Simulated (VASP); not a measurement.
Sr2CaCoO6:

```
CELL_PARAMETERS angstrom
0.00000 3.99220 3.99220
3.99220 0.00000 3.99220
3.99220 3.99220 0.00000
ATOMIC_POSITIONS crystal
Ca 0.00000 0.00000 0.00000
Sr 0.25000 0.25000 0.25000
Sr 0.75000 0.75000 0.75000
O 0.75000 0.25000 0.25000
O 0.25000 0.75000 0.25000
O 0.25000 0.75000 0.75000
O 0.75000 0.25000 0.75000
O 0.25000 0.25000 0.75000
O 0.75000 0.75000 0.25000
Co 0.50000 0.50000 0.50000
```

The cell was built by a generator and needn't be a form met in nature.

Base run:

```yaml
Program: VASP 6.6.1
Functional: r2SCAN
Potentials_or_basis: VASP PAW PBE potentials, release 64 (Ca_sv, Sr_sv, O, Co)
Cutoff: 520 eV
k_mesh: 4 × 4 × 4
Occupations: gaussian, width 0.0503 eV
Spin: no spin polarisation
```

Its results: band gap on the k mesh none (metal or under the smearing width); pressure 3.1 GPa.

**Question.** The run is repeated on the same cell with these changes: functional from r2SCAN to PBEsol. What comes out?

**Answer.** Band gap on the k mesh none (metal or under the smearing width); pressure 0.2 GPa.

Caveats: the PAW data sets were made with another functional, which shifts forces and pressure a little; an odd number of electrons without spin polarisation forces a metal; a magnetic or distorted state may lie lower; the run has no spin polarisation; semilocal functionals often make such compounds metallic where correlation or magnetic order opens a gap, which also shifts bond lengths.

Not every run made on this cell is shown here.

Wall time of the runs with 10 atoms in the input: PBEsol single point, 65 s; r2SCAN single point, 3.3 min. They ran on one MPI rank of Intel Xeon Platinum 8559C (Emerald Rapids). Launch command: `mpirun -np 1 vasp_std > vasp.out`. Each time covers all that its run computed. The hosts were shared, so the times are rough.
